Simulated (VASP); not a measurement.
Given:

```xyz
5
Lattice="2.8401 1.6397 2.3294 -2.8401 1.6397 2.3294 0.0000 -3.2795 2.3294" Properties=species:S:1:pos:R:3 pbc="T T T"
K      0.0000     0.0000     6.8919
Nb     0.0000     0.0000     3.4823
O      1.4106     0.8144     4.4468
O     -1.4106     0.8144     4.4468
O      0.0000    -1.6288     4.4468
```

Method: r2SCAN meta-GGA, VASP's PBE PAW potentials (set 64) (plane waves; VASP). Numerical set-up: 520 eV cut-off, 7×7×7 Γ-centred mesh, Gaussian smearing of 0.010 eV, potentials K_sv Nb_sv O.

What does the run give for the energy per atom (σ→0)?

```yaml
energy per atom (σ→0): -12.558 eV/atom
```

The absolute energy has meaning only against runs of the same code, potentials and settings.

The structure comes from a computed database's KNbO3 entry (R3m); how it stands against other phases isn't given here. It was relaxed first.
